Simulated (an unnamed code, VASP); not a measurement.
## Mo (linear Mo chain, spacing 2.395 A): VASP beside the unnamed code

One calculation is typed for both programs; each brings its own data sets. How far apart do they land? The cell is taken from a series of runs on this material, whose earlier steps may have relaxed, scaled, displaced or heated it; both programs get it as it stands.

Main program and level: unnamed code; plane waves, with VASP 6.6.1 beside it; PBE.

## Step 1: Starting point

The cell holds 1 atom: 1 Mo. Cell: a = 12.000 Å, b = 12.000 Å, c = 2.395 Å, α = 90.0°, β = 90.0°, γ = 90.0°. As first built, before any earlier steps moved the atoms or strained the cell (in the runner's words): model lattice. Vacuum lies along a and b. The structure's axis is c.

## Step 2: unnamed code: single point, PBE, pair 1

The unnamed code runs on its PAW soft_1 files.

With cell and atoms fixed, the geometry can't cause a difference; cores, projectors, grids and the points listed under the comparison can.

input.yaml

```yaml
crystal:
  lattice:
    - [12.0, 0.0, 0.0]
    - [0.0, 12.0, 0.0]
    - [0.0, 0.0, 2.395]
  atoms:
    - { symbol: Mo, position: [0.5, 0.5, 0.0], spin: 1.0 }
magnetization:
  spin_polarized: true
kpoints:
  mp_grid: { grid: [1, 1, 33] }
hamiltonian:
  xc: pbe
  pseudopotentials: { kind: paw, paw: { folder: soft_1 } }
scf:
  occupations: { method: fermi_dirac, width: 0.05 }
  max_iter: 120
  convergence: { dr2_threshold: 1.0e-08 }
  lower_state_search: "off"
```

The run is started by

```
> dft run input.yaml --threads 2 --pin off --max-ram 5120MiB --backend cpu --events-out ev --progress --plain --runs-dir out
```

Numbers of over 12 decimals in the logs are rounded to 6 here.

Log:

```text
Engine: dft, aarch64-unknown-linux-gnu
Pseudopotentials: kind: paw
Pseudopotential: Mo, paw, valence charge 14, recommended cutoff 420 eV (normal), soft_1/Mo.paw
Functional definition: PBE
  parameter kappa = 0.804
  parameter beta = 0.066725
  exchange = pbe_x(kappa = kappa, mu = beta*pi^2/3)
  correlation = pbe_c(beta = beta)
Crystal: 1 atoms, lattice volume = 344.880 Å³
Basis set: ecut = 420 eV, 6641 PW (Γ)
Bands: 12, of which v1, the nominal top of the filled ones, is band 7 counted from 1 (6 counted from 0)
Symmetry: 16 space group operations
Space group: P4/mmm (ITA 123), of the structure as read, at distance tolerance 7.0e-5 Å
Magnetic group: BNS 123.339 (UNI 999), of the structure as read, at distance tolerance 7.0e-5 Å
k-points: 17 of 33
Non-local potential: Mo, projectors of the file, l = 0: 3, l = 1: 2, l = 2: 2, l = 3: 1
PAW form: soft (Blöchl's): semilocal exchange-correlation on the pseudo side does not see the compensation charge
PAW one-centre angular grid: Mo, 590 points (default); XC on 64 Gauss nodes
Initial density: superposition of atomic densities (neutral atoms: chi_scale 0, normalization atom)
Starting moments: Σ|m| = 1 μB on 1 of 1 site
Initial wavefunctions: pseudopotential atomic-orbital guess
Functional: x = pbe(κ = 0.804, μ = 0.219515), c = pbe(β = 0.066725)
SCF iter   1: F=—  HF=-4951.330537 eV  |F-HF|=—  |Δ(HF+E_count)|=         —  Δρ=1.15e-2 (↑1.15e-2 ↓1.01e-2)  dr2=9.44e-1  dr2_m=1.63e-1  M=0.703 μB ∫|m|=0.703 μB  β_m=0.30  ethr=3.10e-3  ⟨swp⟩=6.9  Hψ=2805  notcnv=0
preconditioner: auto → LDOS  [metal: Δε(μ)=0.092 eV  Ē_g=4.488 eV  σ=0.050 eV  W_gap=0.39  n_scr=28 (ndim 8)  ℏωp=4.9 eV  f_vac=0.793  D(μ)=3.42/eV (n_scr^D=20)]
spin=Collinear: LDOS preconditioning applied to the charge; magnetization (m = ρ↑ − ρ↓) channel mixes plain (no charge-response kernel on spin).
SCF iter   2: F=—  HF=-4951.127175 eV  |F-HF|=—  |Δ(HF+E_count)|=   2.03e-1  Δρ=7.50e-3 (↑7.50e-3 ↓5.85e-3)  dr2=2.43e-1  dr2_m=8.95e-2  M=0.648 μB ∫|m|=0.649 μB  β_m=0.30  ethr=3.10e-3  ⟨swp⟩=2.0  Hψ=800  notcnv=0
SCF iter   3: F=—  HF=-4951.078270 eV  |F-HF|=—  |Δ(HF+E_count)|=   4.89e-2  Δρ=4.14e-3 (↑4.14e-3 ↓4.14e-3)  dr2=1.75e-2  dr2_m=4.77e-2  M=0.620 μB ∫|m|=0.620 μB  β_m=0.30  ethr=1.74e-3  ⟨swp⟩=2.5  Hψ=705  notcnv=0  defer=2
SCF iter   4: F=—  HF=-4951.090581 eV  |F-HF|=—  |Δ(HF+E_count)|=   1.23e-2  Δρ=3.04e-3 (↑2.95e-3 ↓3.04e-3)  dr2=4.22e-3  dr2_m=2.68e-2  M=0.602 μB ∫|m|=0.603 μB  β_m=0.30  ethr=1.25e-4  ⟨swp⟩=2.2  Hψ=676  notcnv=0  defer=6
SCF iter   5: F=—  HF=-4951.098852 eV  |F-HF|=—  |Δ(HF+E_count)|=   8.27e-3  Δρ=2.22e-3 (↑2.22e-3 ↓2.22e-3)  dr2=4.16e-4  dr2_m=1.54e-2  M=0.584 μB ∫|m|=0.584 μB  β_m=0.30  ethr=3.02e-5  ⟨swp⟩=2.6  Hψ=665  notcnv=0  defer=6
SCF iter   6: F=—  HF=-4951.102176 eV  |F-HF|=—  |Δ(HF+E_count)|=   3.32e-3  Δρ=1.74e-3 (↑1.74e-3 ↓1.65e-3)  dr2=1.75e-4  dr2_m=9.06e-3  M=0.567 μB ∫|m|=0.567 μB  β_m=0.30  ethr=2.97e-6  ⟨swp⟩=2.1  Hψ=684  notcnv=0  defer=6
SCF iter   7: F=—  HF=-4951.103629 eV  |F-HF|=—  |Δ(HF+E_count)|=   1.45e-3  Δρ=1.32e-3 (↑1.32e-3 ↓1.29e-3)  dr2=1.34e-5  dr2_m=5.38e-3  M=0.554 μB ∫|m|=0.554 μB  β_m=0.30  ethr=1.25e-6  ⟨swp⟩=2.5  Hψ=660  notcnv=0  defer=6
Mixer restart at iter 7: flushing history
spin-set hold released at iteration 7 (site moments contracting): the magnetisation degrees of freedom join the quasi-Newton model from the next iteration; the mixer history was flushed
SCF iter   8: F=—  HF=-4951.104548 eV  |F-HF|=—  |Δ(HF+E_count)|=   9.18e-4  Δρ=1.05e-3 (↑1.05e-3 ↓1.01e-3)  dr2=1.85e-5  dr2_m=3.34e-3  M=0.541 μB ∫|m|=0.542 μB  β_m=0.60  ethr=9.59e-8  ⟨swp⟩=2.1  Hψ=631  notcnv=0  defer=6
SCF iter   9: F=—  HF=-4951.106411 eV  |F-HF|=—  |Δ(HF+E_count)|=   1.86e-3  Δρ=3.30e-4 (↑3.30e-4 ↓2.74e-4)  dr2=2.15e-5  dr2_m=2.87e-4  M=0.480 μB ∫|m|=0.481 μB  β_m=0.82  ethr=9.59e-8  ⟨swp⟩=2.9  Hψ=742  notcnv=0  defer=6
SCF iter  10: F=—  HF=-4951.107105 eV  |F-HF|=—  |Δ(HF+E_count)|=   6.93e-4  Δρ=2.10e-4 (↑2.10e-4 ↓1.91e-4)  dr2=8.43e-6  dr2_m=1.27e-4  M=0.430 μB ∫|m|=0.430 μB  β_m=0.71  ethr=9.59e-8  ⟨swp⟩=2.8  Hψ=761  notcnv=0  defer=6
SCF iter  11: F=—  HF=-4951.107891 eV  |F-HF|=—  |Δ(HF+E_count)|=   7.86e-4  Δρ=7.71e-5 (↑7.71e-5 ↓6.85e-5)  dr2=5.74e-6  dr2_m=1.52e-5  M=0.343 μB ∫|m|=0.343 μB  β_m=0.81  ethr=6.02e-8  ⟨swp⟩=3.0  Hψ=868  notcnv=0  defer=6
SCF iter  12: F=—  HF=-4951.108010 eV  |F-HF|=—  |Δ(HF+E_count)|=   1.19e-4  Δρ=4.13e-5 (↑3.41e-5 ↓4.13e-5)  dr2=1.71e-6  dr2_m=4.03e-6  M=0.302 μB ∫|m|=0.302 μB  β_m=0.90  ethr=4.10e-8  ⟨swp⟩=3.3  Hψ=801  notcnv=0  defer=6
SCF iter  13: F=—  HF=-4951.108038 eV  |F-HF|=—  |Δ(HF+E_count)|=   2.84e-5  Δρ=2.58e-5 (↑2.30e-5 ↓2.58e-5)  dr2=6.10e-7  dr2_m=1.78e-6  M=0.283 μB ∫|m|=0.283 μB  β_m=0.95  ethr=1.22e-8  ⟨swp⟩=2.5  Hψ=730  notcnv=0  defer=6
SCF iter  14: F=—  HF=-4951.108058 eV  |F-HF|=—  |Δ(HF+E_count)|=   2.01e-5  Δρ=1.47e-5 (↑1.17e-5 ↓1.47e-5)  dr2=2.74e-7  dr2_m=5.05e-7  M=0.258 μB ∫|m|=0.258 μB  β_m=0.98  ethr=4.36e-9  ⟨swp⟩=3.4  Hψ=859  notcnv=0  defer=6
SCF iter  15: F=—  HF=-4951.108063 eV  |F-HF|=—  |Δ(HF+E_count)|=   5.20e-6  Δρ=5.65e-6 (↑5.65e-6 ↓4.61e-6)  dr2=1.73e-8  dr2_m=7.80e-8  M=0.239 μB ∫|m|=0.239 μB  β_m=0.99  ethr=1.96e-9  ⟨swp⟩=3.4  Hψ=875  notcnv=0  defer=6
iter 16 did not close the SCF: its close was put off for a magnetic moment that had not settled (scf_convergence_deferred on its scf_iter line)
SCF iter  16: F=-4951.108064 eV  HF=-4951.108064 eV  |F-HF|=2.99e-9  |Δ(HF+E_count)|=   5.23e-7  Δρ=1.16e-6 (↑1.16e-6 ↓9.12e-7)  dr2=8.90e-10  dr2_m=3.17e-9  M=0.232 μB ∫|m|=0.232 μB  β_m=0.99  ethr=7.14e-11  ⟨swp⟩=3.9  Hψ=1117  notcnv=0
SCF iter  17: F=-4951.108064 eV  HF=-4951.108064 eV  |F-HF|=4.40e-10  |Δ(HF+E_count)|=   1.28e-8  Δρ=1.73e-7 (↑1.27e-7 ↓1.73e-7)  dr2=5.24e-10  dr2_m=1.30e-11  M=0.230 μB ∫|m|=0.231 μB  ethr=6.36e-12  ⟨swp⟩=1.0  Hψ=1470  notcnv=0
SCF 1 converged in 17 iterations: F = -4951.108064 eV  dr2 = 5.24e-10
  greatest PAW one-centre occupation: 0.999 electrons in one spin orbital (limit 2), on the Mo atom at site 0 (counted from 0), in its partial waves of l = 0
SCF converged after 17 iterations
Magnetization: 0.2304 μB (7.1152 up, 6.8848 down)
Absolute magnetization: 0.2305 μB (∫|ρ↑−ρ↓|, with the PAW one-centre terms)
Spin contamination: 0.0002 ħ² per cell (⟨S²⟩ above its minimum at these occupations)
Per-site moments (μB) at R_I (Å): [(0.137801, 0.9879375)]
Free energy (F): -4951.108064 eV
Harris-Foulkes:  -4951.108064 eV  (|F-HF|=4.40e-10)
Internal energy: -4951.083186 eV  (E = F + TS)
E sigma→0 (E₀):  -4951.095625 eV
Entropy (-TS):   -0.024878 eV (-24.878 meV/atom)
Fermi energy:    -3.413697 eV
--- Per-component energies (eV) ---
  E_band       = -385.478269
  E_kinetic    = 418.325223
  E_local      = -4130.934550  (includes V_loc(G=0)·N_el)
  E_nonlocal   = 153.993040
  E_hartree    = 1773.652472
  E_xc         = -170.727950
  E_vxc        = -212.168281  (∫ρ·V_xc dr)
  E_paw        = -3213.469804  (= ΣΔE_a)
  E_vpaw       = -162.000225  (= ΣTr[D̂ρ^β])
  E_aug_tail   = 0.000052  (compensation charges beyond the density's cutoff)
  E_ewald      = 218.078329
  E_smearing   = -0.024878  (= −TS)
  E_closure    = 0.000000  (closes the sum)
  Σ components = -4951.108064   (vs F -4951.108064, Δ=0.00e0)
```

Wall time 7.3 s (2 threads of Arm Neoverse V1, shared host); peak memory 0.51 GiB.

## Step 3: VASP: single point, PBE, pair 1

The same cell, functional, mesh and smearing now go to VASP, with its own data sets.

Lines of VASP's logs that name or quote its potential files are left out.

INCAR

```
SYSTEM = Mo
PREC = Accurate
ENCUT = 400
EDIFF = 1E-06
NELM = 200
ISMEAR = -1
SIGMA = 0.05
LREAL = .FALSE.
ALGO = Normal
GGA = PE
NBANDS = 14
ISPIN = 2
MAGMOM = 0.14
LASPH = .TRUE.
LMAXMIX = 4
LORBIT = 11
LWAVE = .FALSE.
LCHARG = .FALSE.
ISIF = 2
GGA_COMPAT = .FALSE.
KPAR = 2
```

POSCAR

```
Mo
1.0
   12.0000000000      0.0000000000      0.0000000000
    0.0000000000     12.0000000000      0.0000000000
    0.0000000000      0.0000000000      2.3950000000
Mo
1
Direct
    0.5000000000      0.5000000000      0.0000000000
```

KPOINTS

```
Automatic mesh
0
Gamma
1 1 33
0 0 0
```

PAW data sets: Mo_sv (PBE family, release 64).

The run is started by

```
> mpirun -np 2 vasp_std
```

Log:

```text
[banner, memory and clock lines left out]
running    2 mpi-ranks, on    1 nodes
 distrk:  each k-point on    1 cores,    2 groups
 distr:  one band on    1 cores,    1 groups

 POSCAR found type information on POSCAR Mo
 POSCAR found :  1 types and       1 ions
 LDA part: xc-table for (Slater+PW92), standard interpolation
 POSCAR, INCAR and KPOINTS ok, starting setup
 FFT: planning ... GRIDC
 FFT: planning ... GRID_SOFT
 FFT: planning ... GRID
 WAVECAR not read
 entering main loop
       N       E                     dE             d eps       ncg     rms          rms(c)
DAV:   1     0.405237347549E+02    0.40524E+02   -0.68981E+03  1496   0.521E+02
DAV:   2    -0.312806439901E+01   -0.43652E+02   -0.40954E+02  1494   0.125E+02
DAV:   3    -0.621083357935E+01   -0.30828E+01   -0.25145E+01  1110   0.222E+01
DAV:   4    -0.630480058173E+01   -0.93967E-01   -0.91503E-01  1144   0.332E+00
DAV:   5    -0.630744154362E+01   -0.26410E-02   -0.26375E-02  1144   0.499E-01    0.619E+00
DAV:   6    -0.605283012626E+01    0.25461E+00   -0.25920E-01   988   0.437E+00    0.279E+00
DAV:   7    -0.600261697145E+01    0.50213E-01   -0.11874E-01  1000   0.264E+00    0.754E-01
DAV:   8    -0.600154956801E+01    0.10674E-02   -0.25985E-03   994   0.448E-01    0.401E-01
DAV:   9    -0.600096211886E+01    0.58745E-03   -0.12209E-03   982   0.346E-01    0.155E-01
DAV:  10    -0.600083249672E+01    0.12962E-03   -0.14330E-04  1146   0.856E-02    0.521E-02
DAV:  11    -0.600073936215E+01    0.93135E-04   -0.10617E-04   982   0.669E-02    0.280E-02
DAV:  12    -0.600074888486E+01   -0.95227E-05   -0.94172E-05  1012   0.441E-02    0.169E-02
DAV:  13    -0.600083112779E+01   -0.82243E-04   -0.36718E-05   982   0.409E-02    0.120E-02
DAV:  14    -0.600094939058E+01   -0.11826E-03   -0.24482E-05   988   0.188E-02    0.812E-03
DAV:  15    -0.600102302363E+01   -0.73633E-04   -0.84397E-06   994   0.140E-02    0.422E-03
DAV:  16    -0.600109028244E+01   -0.67259E-04   -0.50275E-06   914   0.856E-03    0.382E-03
DAV:  17    -0.600111960177E+01   -0.29319E-04   -0.11272E-05   954   0.921E-03    0.284E-03
DAV:  18    -0.600113924910E+01   -0.19647E-04   -0.30610E-06   896   0.722E-03    0.265E-03
DAV:  19    -0.600114815777E+01   -0.89087E-05   -0.21888E-06   864   0.722E-03    0.254E-03
DAV:  20    -0.600115846460E+01   -0.10307E-04   -0.10512E-06   848   0.454E-03    0.259E-03
DAV:  21    -0.600116428065E+01   -0.58160E-05   -0.56524E-07   864   0.288E-03    0.257E-03
DAV:  22    -0.600116687257E+01   -0.25919E-05   -0.63485E-07   846   0.441E-03    0.258E-03
DAV:  23    -0.600116741799E+01   -0.54542E-06   -0.22346E-07   746   0.357E-03
   1 F= -.60011674E+01 E0= -.59880944E+01  d E =-.261461E-01  mag=     0.1190
```

Parts of OUTCAR (step 3):

```text
ion  position               nearest neighbor table
   1  0.500  0.500  0.000-

  LATTYP: Found a simple tetragonal cell.
 ALAT       =    12.0000000000
 C/A-ratio  =     0.1995833333

 Subroutine GETGRP returns: Found 16 space group operations
 (whereof 16 operations were pure point group operations)

The static configuration has the point symmetry D_4h.

 Found     17 irreducible k-points:

   k-points           NKPTS =     17   k-points in BZ     NKDIM =     17   number of bands    NBANDS=     14

   dimension x,y,z NGX =    80 NGY =   80 NGZ =   16
   dimension x,y,z NGXF=   160 NGYF=  160 NGZF=   32

   ENCUT  =  400.0 eV  29.40 Ry    5.42 a.u.  19.57 19.57  3.91*2*pi/ulx,y,z

   NELECT =      14.0000    total number of electrons

 k-points in reciprocal lattice and weights: Automatic mesh
   0.00000000  0.00000000  0.00000000       0.030
   0.00000000  0.00000000  0.03030303       0.061
   0.00000000  0.00000000  0.06060606       0.061
   0.00000000  0.00000000  0.09090909       0.061
   0.00000000  0.00000000  0.12121212       0.061
   0.00000000  0.00000000  0.15151515       0.061
   0.00000000  0.00000000  0.18181818       0.061
   0.00000000  0.00000000  0.21212121       0.061
   0.00000000  0.00000000  0.24242424       0.061
[...]
0.00000000  0.00000000  0.45454545       0.061
   0.00000000  0.00000000  0.48484848       0.061

 average (electrostatic) potential at core
       1 -85.1803

 E-fermi :  -3.8055

 spin component 1
 k-point     1 :       0.0000    0.0000    0.0000
  band No.  band energies     occupation
    ...
      4     -37.2498      1.00000
      5      -7.6056      1.00000
      6      -5.0178      1.00000
      7      -4.4748      1.00000
      8      -4.4747      1.00000
      9      -1.7357      0.00000
     10      -1.7357      0.00000
     11      -0.0772      0.00000
     12      -0.0772      0.00000
     13       0.4101      0.00000
    ...

 k-point     2 :       0.0000    0.0000    0.0303
  band No.  band energies     occupation
    ...
      4     -37.2770      1.00000
      5      -7.5344      1.00000
      6      -4.9973      1.00000
      7      -4.4622      1.00000
      8      -4.4621      1.00000
      9      -1.7783      0.00000
     10      -1.7783      0.00000
     11      -0.1018      0.00000
     12      -0.1018      0.00000
     13       0.4339      0.00000
    ...

 k-point     3 :       0.0000    0.0000    0.0606
  band No.  band energies     occupation
    ...
      4     -37.3572      1.00000
      5      -7.3227      1.00000
      6      -4.9358      1.00000
      7      -4.4247      1.00000
      8      -4.4246      1.00000
      9      -1.9158      0.00000
     10      -1.9158      0.00000
     11      -0.1459      0.00000
     12      -0.1459      0.00000
     13       0.5054      0.00000
    ...

 k-point     4 :       0.0000    0.0000    0.0909
  band No.  band energies     occupation
    ...
      4     -37.4865      1.00000
      5      -6.9759      1.00000
      6      -4.8336      1.00000
      7      -4.3631      0.99999
      8      -4.3631      0.99999
      9      -2.1620      0.00000
     10      -2.1620      0.00000
     11      -0.1525      0.00000
     12      -0.1525      0.00000
     13       0.6245      0.00000
    ...

 k-point     5 :       0.0000    0.0000    0.1212
  band No.  band energies     occupation
    ...
      4     -37.6585      1.00000
      5      -6.5030      1.00000
      6      -4.6911      1.00000
      7      -4.2787      0.99992
      8      -4.2786      0.99992
      9      -2.5088      0.00000
     10      -2.5088      0.00000
     11      -0.0867      0.00000
     12      -0.0867      0.00000
     13       0.7912      0.00000
    ...

 k-point     6 :       0.0000    0.0000    0.1515
  band No.  band energies     occupation
    ...
      4     -37.8650      1.00000
      5      -5.9163      1.00000
      6      -4.5084      1.00000
      7      -4.1733      0.99936
      8      -4.1732      0.99936
      9      -2.9269      0.00000
     10      -2.9269      0.00000
     11       0.0557      0.00000
     12       0.0557      0.00000
     13       1.0057      0.00000
    ...

  Total       -0.1027707     -0.1027707     -6.1022486      0.0000000      0.0000000     -0.0000000
  in kB       -0.4774324     -0.4774324    -28.3486556      0.0000000      0.0000000     -0.0000000
  external PRESSURE =      -9.7678401 kB  Pullay stress =       0.0000000 kB

  energy-cutoff  :      400.00
  volume of cell :      344.88
      direct lattice vectors                 reciprocal lattice vectors
    12.000000000  0.000000000  0.000000000     0.083333333  0.000000000  0.000000000
     0.000000000 12.000000000  0.000000000     0.000000000  0.083333333  0.000000000
     0.000000000  0.000000000  2.395000000     0.000000000  0.000000000  0.417536534

 POSITION                                       TOTAL-FORCE (eV/Angst)
 -----------------------------------------------------------------------------------
      6.00000      6.00000      0.00000         0.000000      0.000000      0.000000
 -----------------------------------------------------------------------------------
    total drift:                                0.000000     -0.000000     -0.000000

  FREE ENERGIE OF THE ION-ELECTRON SYSTEM (eV)
  ---------------------------------------------------
  free  energy   TOTEN  =        -6.0011674180 eV

  energy  without entropy=       -5.9750213386  energy(sigma->0) =       -5.98809438

 total charge
# of ion       s       p       d       tot
------------------------------------------
    1        2.338   6.004   4.093  12.435

 magnetization (x)
# of ion       s       p       d       tot
------------------------------------------
    1        0.002   0.002   0.091   0.095

[... 6 further parts left out ...]
```

## Step 4: Differences

Known differences besides the potentials themselves: VASP starts from the moments at which the unnamed code ended; the cutoff is 420 eV in the unnamed code and 400 eV in VASP; site moments are counted in spheres of each program's own size. Total energies have different zeros and are not compared.

Both answers:

| quantity | unnamed code | VASP | difference |
| --- | --- | --- | --- |
| total moment (μB) | 0.23 | 0.12 | +0.11 |
| moment on Mo1 (μB) | 0.14 | 0.10 | +0.04 |

Where the cell holds vacuum, a pressure given here is an average over it and none of the material.

[end of part 1 of 2]

[Lines on the potential files, build, host, timing and source positions are cut from VASP's logs without a mark.]

[Logs are printed without paths, hosts, clocks, repeated set-up lines and the standing remarks that a program may print on its own settings, such as how far it seeks lower states.]

[Hosts, paths, dates, database ids (printed as entryN), source tags and the programs' standing remarks are cut or masked in the printed files.]

[VASP runs that did not converge can be left out without a line of their own.]
